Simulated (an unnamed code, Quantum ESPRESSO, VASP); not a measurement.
Y₂Ni₂Sn (Immm, 5 atoms in the cell) computed with different codes at matched settings

Self-consistent single point.

```xyz
5
Lattice="-2.1357 2.7978 4.1464 2.1357 -2.7978 4.1464 2.1357 2.7978 -4.1464" Properties=species:S:1:pos:R:3 pbc="T T T"
Y      0.0000     2.7978     1.6853
Y      2.1357     0.0000     2.4611
Ni     0.0000     1.1852     4.1464
Ni     2.1357     1.6127     0.0000
Sn     0.0000     0.0000     0.0000
```

All programs got the same cell, k-point mesh and kind of occupations (in the unnamed code's words: kpoints.mp_grid.grid = 5 5 5; scf.occupations.method = fermi_dirac; scf.occupations.width = 0.01 Ry); potentials, basis and cutoffs are each program's usual ones.

```tsv
code	model	pressure (GPa)	largest force (eV/Å)	cutoff
Quantum ESPRESSO	PBEsol, GBRV 1.5 ultrasoft (PBESOL) pseudopotentials	-3.25	0.012	50 Ry
VASP	PBEsol, VASP's PBE PAW potentials (set 64)	-2.91	0.007	300 eV
unnamed code	PBEsol, PAW files made with PBE	-2.63	0.013	30.9 Ry
```

The spread over the programs that give each value: pressure within 0.62 GPa; largest force within 0.006 eV/Å.

The starting cell comes from a database of computed structures (which also holds hypothetical and non-ambient phases and stackings), without a prior relaxation at this level. On the unnamed code's run: Spin polarisation is off.

Q: Why do the programs differ, and what cannot be compared?

A: Differences of this kind can come from the potentials, where these differ, and from what each basis and cutoff leave unconverged. The valence holds different numbers of electrons (Quantum ESPRESSO 72, VASP 56, the unnamed code 72). The zero of total energies and Fermi levels follows the potentials and each program's conventions, so they are not compared here. The unnamed code's pressure is given at a fixed set of plane waves, as the other plane-wave codes print theirs. The smearing widths are practically the same in all three programs, so they do not explain the differences.

VASP's run is marked for a possible Pulay error in its stress at this cutoff; no cutoff test was made.

Left out of this page: ABINIT (stopped by limits of time or memory); GPAW, Elk, FLEUR and SIESTA (not drawn, or without a comparable value).

Keys are those of the unnamed code.
